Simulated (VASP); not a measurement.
Given:

```yaml
crystal:
  lattice:
    - [3.61709, 0.00000, 0.00000]
    - [-1.80855, 3.13250, 0.00000]
    - [0.00000, 0.00000, 6.01802]
  atoms:
    - { symbol: Hf, position: [0.00000, 0.00000, 0.00000] }
    - { symbol: S, position: [0.66667, 0.33333, 0.76395] }
    - { symbol: S, position: [0.33333, 0.66667, 0.23605] }
```

These are PBE GGA, VASP's PBE PAW potentials (set 64) (plane waves; VASP) values and carry that method's errors. Settings: 300 eV cut-off, 7×7×4 Γ-centred mesh, Gaussian smearing of 0.010 eV, potentials Hf_pv S.

At this cut-off the stress carries a Pulay error, which pulls relaxed volumes low.

Task: Give the stress tensor in GPa (positive for a compressed cell).

Result: 
```
2.76  0.00  0.00
0.00  2.76  0.00
0.00  0.00  3.32
```
The pressure is its mean diagonal, 2.95 GPa.

The structure comes from a computed database's HfS2 entry; how it stands against other phases isn't given here. The cell was not relaxed at this level.
